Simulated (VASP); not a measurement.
# YMgF3 (Pm-3m) in VASP: notebook, part 2 of 2

VASP 6.6.1.

**3. Relaxation of cell and atoms, PBE (species swapped into the RbBiO3 type (Pm-3m, No. 221))**

INCAR

```
PREC = Accurate
ENCUT = 600
EDIFF = 1E-6
ISMEAR = 0
SIGMA = 0.1
LREAL = False
LASPH = True
NELM = 100
ALGO = Fast
ISIF = 3
LWAVE = False
LCHARG = False
GGA = PE
IBRION = 2
NSW = 90
EDIFFG = -0.04
```

KPOINTS

```
Automatic mesh
0
Gamma
  4 4 4
```

POSCAR

```
YMgF3
1.0
    3.9390087400      0.0000000000      0.0000000000
    0.0000000000      3.9390087400      0.0000000000
    0.0000000000      0.0000000000      3.9390087400
Y Mg F
1 1 3
Direct
    0.5000000000      0.5000000000      0.5000000000
    0.0000000000      0.0000000000      0.0000000000
    0.5000000000      0.5000000000      0.0000000000
    0.5000000000      0.0000000000      0.5000000000
    0.0000000000      0.5000000000      0.5000000000
```

Potentials or basis: VASP PAW PBE potentials, release 64 (Y_sv, Mg, F).

Started as:

```
$ cat potpaw_PBE.64/Y_sv/POTCAR potpaw_PBE.64/Mg/POTCAR potpaw_PBE.64/F/POTCAR > POTCAR
$ mpirun -np 1 vasp_std > vasp.out
```

OUTCAR:

```text
PREC = Accurate
   ENCUT = 600
   EDIFF = 1E-6
   ISMEAR = 0
   LREAL = False
   LASPH = True
   NELM = 100
   ISIF = 3
   GGA = PE
   IBRION = 2
   NSW = 90
   EDIFFG = -0.04

 ion  position               nearest neighbor table
   1  0.500  0.500  0.500-   3 1.97   4 1.97   5 1.97   3 1.97   4 1.97   5 1.97   2 3.41   2 3.41
                             2 3.41   2 3.41   2 3.41   2 3.41   2 3.41   2 3.41
   2  0.000  0.000  0.000-   1 3.41   1 3.41   1 3.41   1 3.41   1 3.41   1 3.41   1 3.41   1 3.41

   3  0.500  0.500  0.000-   1 1.97   1 1.97
   4  0.500  0.000  0.500-   1 1.97   1 1.97
   5  0.000  0.500  0.500-   1 1.97   1 1.97

  LATTYP: Found a simple cubic cell.
 ALAT       =     3.9390087400

  Lattice vectors:

 A1 = (   3.9390087400,   0.0000000000,   0.0000000000)
 A2 = (   0.0000000000,   3.9390087400,   0.0000000000)
 A3 = (   0.0000000000,   0.0000000000,   3.9390087400)

Analysis of symmetry for initial positions (statically):
=====================================================================
 Subroutine PRICEL returns:
 Original cell was already a primitive cell.

 Routine SETGRP: Setting up the symmetry group for a
 simple cubic supercell.

 Subroutine GETGRP returns: Found 48 space group operations
 (whereof 48 operations were pure point group operations)
 out of a pool of 48 trial point group operations.

The static configuration has the point symmetry O_h .

Analysis of symmetry for dynamics (positions and initial velocities):
=====================================================================
 Subroutine PRICEL returns:
 Original cell was already a primitive cell.

 Routine SETGRP: Setting up the symmetry group for a
 simple cubic supercell.

 Subroutine GETGRP returns: Found 48 space group operations
 (whereof 48 operations were pure point group operations)
 out of a pool of 48 trial point group operations.

The dynamic configuration has the point symmetry O_h .

 Subroutine INISYM returns: Found 48 space group operations
 (whereof 48 operations are pure point group operations),
 and found     1 'primitive' translations

----------------------------------------------------------------------------------------

                                     Primitive cell

  volume of cell :      61.1168

  direct lattice vectors                    reciprocal lattice vectors
     3.939008740  0.000000000  0.000000000     0.253870978  0.000000000  0.000000000
     0.000000000  3.939008740  0.000000000     0.000000000  0.253870978  0.000000000
     0.000000000  0.000000000  3.939008740     0.000000000  0.000000000  0.253870978

  length of vectors
     3.939008740  3.939008740  3.939008740     0.253870978  0.253870978  0.253870978

  position of ions in fractional coordinates (direct lattice)
     0.500000000  0.500000000  0.500000000
     0.000000000  0.000000000  0.000000000
     0.500000000  0.500000000  0.000000000
     0.500000000  0.000000000  0.500000000
     0.000000000  0.500000000  0.500000000

  ion indices of the primitive-cell ions
   primitive index   ion index
                 1           1
                 2           2
                 3           3
                 4           4
                 5           5

----------------------------------------------------------------------------------------

 KPOINTS: Automatic mesh

Automatic generation of k-mesh.
 Grid dimensions read from file:
 generate k-points for:    4    4    4

 Generating k-lattice:

  Cartesian coordinates                     Fractional coordinates (reciprocal lattice)
     0.063467744  0.000000000  0.000000000     0.250000000  0.000000000  0.000000000
     0.000000000  0.063467744  0.000000000     0.000000000  0.250000000  0.000000000
     0.000000000  0.000000000  0.063467744     0.000000000  0.000000000  0.250000000

  Length of vectors
     0.063467744  0.063467744  0.063467744

  Shift w.r.t. Gamma in fractional coordinates (k-lattice)
     0.000000000  0.000000000  0.000000000

 Subroutine IBZKPT returns following result:
 ===========================================

 Found     10 irreducible k-points:

 Following reciprocal coordinates:
            Coordinates               Weight
  0.000000  0.000000  0.000000      1.000000
  0.250000  0.000000  0.000000      6.000000
  0.500000  0.000000  0.000000      3.000000
  0.250000  0.250000  0.000000     12.000000
  0.500000  0.250000  0.000000     12.000000
  0.500000  0.500000  0.000000      3.000000
  0.250000  0.250000  0.250000      8.000000
  0.500000  0.250000  0.250000     12.000000
  0.500000  0.500000  0.250000      6.000000
  0.500000  0.500000  0.500000      1.000000
   k-points           NKPTS =     10   k-points in BZ     NKDIM =     10   number of bands    NBANDS=     21
   number of dos      NEDOS =    301   number of ions     NIONS =      5
   total plane-waves  NPLWV =  32768
   dimension x,y,z NGX =    32 NGY =   32 NGZ =   32
   dimension x,y,z NGXF=    64 NGYF=   64 NGZF=   64
   ions per type =               1   1   3
   NGX,Y,Z   is equivalent  to a cutoff of  13.51, 13.51, 13.51 a.u.
   NGXF,Y,Z  is equivalent  to a cutoff of  27.01, 27.01, 27.01 a.u.
 SYSTEM =  unknown system
   PREC   = accura    normal or accurate (medium, high low for compatibility)
   ISTART =      0    job   : 0-new  1-cont  2-samecut
   ICHARG =      2    charge: 1-file 2-atom 10-const
   ISPIN  =      1    spin polarized calculation?
   LNONCOLLINEAR =      F non collinear calculations
   LSORBIT =      F    spin-orbit coupling
   LASPH  =      T    aspherical Exc in radial PAW
   ENCUT  =  600.0 eV  44.10 Ry    6.64 a.u.   7.87  7.87  7.87*2*pi/ulx,y,z
   NELM   =    100;   NELMIN=  2; NELMDL= -5     # of ELM steps
   EDIFF  = 0.1E-05   stopping-criterion for ELM
   LREAL  =      F    real-space projection
   EDIFFG = -.4E-01   stopping-criterion for IOM
   NSW    =     90    number of steps for IOM
   IBRION =      2    ionic relax: 0-MD 1-quasi-New 2-CG
   NFREE  =      1    steps in history (QN), initial steepest desc. (CG)
   ISIF   =      3    stress and relaxation
   ISYM   =      2    0-nonsym 1-usesym 2-fastsym
   POTIM  = 0.5000    time-step for ionic-motion
   TEBEG  =    0.0;   TEEND  =   0.0 temperature during run
   PSTRESS=    0.0 pullay stress
   NELECT =      34.0000    total number of electrons
   NUPDOWN=      -1.0000    fix difference up-down
   EMIN   =  10.00;   EMAX   =-10.00  energy-range for DOS
   EFERMI =   0.00;   METHOD = LEGACY
   ISMEAR =     0;   SIGMA  =   0.10  broadening in eV -4-tet -1-fermi 0-gaus
   EFERMI_NEDOS =   21; number of points for ismear=-14 and -15
   IALGO  =     68    algorithm
   IMIX   =      4    mixing-type and parameters
     AMIX     =   0.40;   BMIX     =  1.00
     AMIX_MAG =   1.60;   BMIX_MAG =  1.00
  volume/ion in A,a.u.               =      12.22        82.49
  Fermi-wavevector in a.u.,A,eV,Ry     =   1.346421  2.544367 24.665313  1.812849
  Thomas-Fermi vector in A             =   2.474254
   LORBIT       =      0    0 simple, 1 ext, 2 COOP (PROOUT), +10 PAW based schemes
   GGA     = PE    functional components
   LHFCALC =     F    Hartree Fock is set to
   AEXX    =    0.0000 exact exchange contribution
   IVDW    =     0    specifies the selected vdW correction
   LEPSILON=     F    determine dielectric tensor
   LRPA    =     F    only Hartree local field effects (RPA)
 conjugate gradient relaxation of ions
 non-spin polarized calculation
 RMM-DIIS sequential band-by-band and
 Gauss-broadening in eV      SIGMA  =   0.10
  energy-cutoff  :      600.00
  volume of cell :       61.12
 maximum number of plane-waves:      2064
 NGX is ok and might be reduce to    32
   NGX = 15   NGY = 15   NGZ = 15

--------------------------------------- Ionic step        1  -------------------------------------------

 number of electron      33.9999971 magnetization

 Free energy of the ion-electron system (eV)
  ---------------------------------------------------
  ext. energy  EPLUGINS =         0.00000000
  ---------------------------------------------------
  free energy    TOTEN  =       -23.32081900 eV

  energy without entropy =      -23.32032134  energy(sigma->0) =      -23.32057017

 E-fermi :   6.7643     XC(G=0): -10.5337

 val. band max:        6.6105404637   @ k =   0.5000   0.5000   0.0000
 cond. band min:       6.9180152570   @ k =   0.5000   0.0000   0.0000
 fundamental gap:      0.3074747933
 Fermi energy:         6.7642778611

 k-point     1 :       0.0000    0.0000    0.0000
  band No.  band energies     occupation
      1     -37.5067      2.00000
      2     -21.4920      2.00000
      3     -21.4920      2.00000
      4     -21.2130      2.00000
      5     -18.2407      2.00000
      6     -18.2407      2.00000
[... 382 lines left out ...]
  energy  without entropy=      -27.6639618231  energy(sigma->0) =      -27.66396182

--------------------------------------- Ionic step        5  -------------------------------------------

 number of electron      34.0000083 magnetization

 Free energy of the ion-electron system (eV)
  ---------------------------------------------------
  ext. energy  EPLUGINS =         0.00000000
  ---------------------------------------------------
  free energy    TOTEN  =       -27.66657761 eV

  energy without entropy =      -27.66657761  energy(sigma->0) =      -27.66657761

 E-fermi :   3.2990     XC(G=0):  -8.7666

 val. band max:        2.8963067475   @ k =   0.5000   0.5000   0.0000
 cond. band min:       3.7022130969   @ k =   0.5000   0.0000   0.0000
 fundamental gap:      0.8059063494
 Fermi energy:         3.2990390639

 k-point     1 :       0.0000    0.0000    0.0000
  band No.  band energies     occupation
      1     -41.7096      2.00000
      2     -22.4931      2.00000
      3     -22.4356      2.00000
      4     -22.4356      2.00000
      5     -21.7338      2.00000
      6     -21.7338      2.00000
[... 261 lines left out ...]
  FREE ENERGIE OF THE ION-ELECTRON SYSTEM (eV)
  ---------------------------------------------------
  free  energy   TOTEN  =       -27.6665776077 eV

  energy  without entropy=      -27.6665776072  energy(sigma->0) =      -27.66657761

 reached required accuracy - stopping structural energy minimisation
```

OSZICAR:

```text
N       E                     dE             d eps       ncg     rms          rms(c)
DAV:   1     0.277588008802E+03    0.27759E+03   -0.21038E+04   452   0.178E+03
DAV:   2    -0.649413352026E+01   -0.28408E+03   -0.27672E+03   554   0.391E+02
DAV:   3    -0.253274681309E+02   -0.18833E+02   -0.18056E+02   582   0.932E+01
[... 255 lines left out ...]
RMM:  23    -0.276665724777E+02   -0.11350E-05   -0.12765E-05   109   0.621E-03    0.185E-03
RMM:  24    -0.276665743828E+02   -0.19051E-05   -0.20130E-05   112   0.608E-03    0.181E-03
RMM:  25    -0.276665753080E+02   -0.92517E-06   -0.10218E-05   109   0.591E-03    0.223E-03
RMM:  26    -0.276665769023E+02   -0.15943E-05   -0.17013E-05    94   0.545E-03    0.256E-03
RMM:  27    -0.276665776077E+02   -0.70541E-06   -0.80460E-06    89   0.512E-03
   5 F= -.27666578E+02 E0= -.27666578E+02  d E =-.434576E+01
```

Run time: 3.4 min. Hardware: 1 thread of Intel Xeon 6975P-C (Granite Rapids), shared host; peak memory 0.2 GiB.

What came out:

* Free energy: -27.6666 eV
* Relaxed volume: 18.15 Å³/atom
* Relaxed cell: a = 4.494 Å, b = 4.494 Å, c = 4.494 Å, α = 90.00°, β = 90.00°, γ = 90.00°
* Space group after relaxing (to 0.05 Å): Pm-3m (No. 221)
* Energy gained by relaxing: 869.2 meV/atom
* Ionic steps: 5
* Pressure after relaxing: -0.2 GPa
* Band gap on the k mesh: 0.81 eV, indirect (least direct gap 1.47 eV)

Step by step:
```csv
step,energy change (eV),largest force (eV/Å),pressure (GPa),volume (Å³)
1,0.0000,0.0000,65.83,61.12
2,-2.3962,0.0000,-14.52,117.17
3,-3.7754,0.0000,2.71,88.27
4,-4.3431,0.0000,-0.80,91.54
5,-4.3458,0.0000,-0.20,90.76
```

Final structure:
```cif
data_structure
_symmetry_space_group_name_H-M 'P 1'
_symmetry_Int_Tables_number 1
_cell_length_a 4.4940
_cell_length_b 4.4940
_cell_length_c 4.4940
_cell_angle_alpha 90.000
_cell_angle_beta 90.000
_cell_angle_gamma 90.000
_cell_volume 90.76
loop_
_atom_site_label
_atom_site_type_symbol
_atom_site_fract_x
_atom_site_fract_y
_atom_site_fract_z
_atom_site_occupancy
Y1 Y 0.50000 0.50000 0.50000 1
Mg1 Mg 0.00000 0.00000 0.00000 1
F1 F 0.50000 0.50000 0.00000 1
F2 F 0.50000 0.00000 0.50000 1
F3 F 0.00000 0.50000 0.50000 1
```

Caveat: the volume moved by over 15 % at a fixed basis, so the end points are rough.

**4. Single point, PBE (species swapped into the RbBiO3 type (Pm-3m, No. 221))**

INCAR

```
SYSTEM = YMgF3
PREC = Accurate
ENCUT = 520
EDIFF = 1E-6
ISMEAR = 0
SIGMA = 0.1
LREAL = .False.
LASPH = .True.
NELM = 60
ALGO = Normal
ISIF = 2
LWAVE = .False.
LCHARG = .False.
GGA = PE
NBANDS = 25
```

KPOINTS

```
Automatic mesh
0
Gamma
  4 4 4
  0 0 0
```

POSCAR is that of step 3.

Started as:

```
$ cat potpaw_PBE.64/Y_sv/POTCAR potpaw_PBE.64/Mg/POTCAR potpaw_PBE.64/F/POTCAR > POTCAR
$ mpirun -np 1 vasp_std > vasp.out
```

It took 13 s on 1 thread of Intel Xeon 6975P-C (Granite Rapids), shared host; peak memory 0.18 GiB.

Results (log left out):

* Free energy: -23.3096 eV
* Pressure: 66.0 GPa
* Band gap on the k mesh: 0.31 eV, indirect (least direct gap 1.31 eV)

Levels at points of the mesh, in eV from the valence-band top:
```tsv
k point	band 13	band 14	band 15	band 16	band 17	band 18	band 19	band 20	band 21	band 22
(0.00, 0.00, 0.00)	-8.89	-7.62	-7.62	-7.62	-3.60	1.06	1.06	1.06	4.20	4.20
(0.50, 0.00, 0.00)	-9.03	-9.03	-7.61	-7.61	-1.00	0.31	1.33	2.26	2.26	6.03
(0.50, 0.50, 0.00)	-9.32	-9.32	-8.16	-7.61	0.00	2.02	2.02	2.84	2.84	4.62
(0.50, 0.50, 0.50)	-10.16	-8.15	-8.15	-8.15	-0.66	2.95	2.95	2.95	6.15	6.15
```

Caveat: the pressure on the cell as given is tens of GPa. A k mesh can miss the band edges.
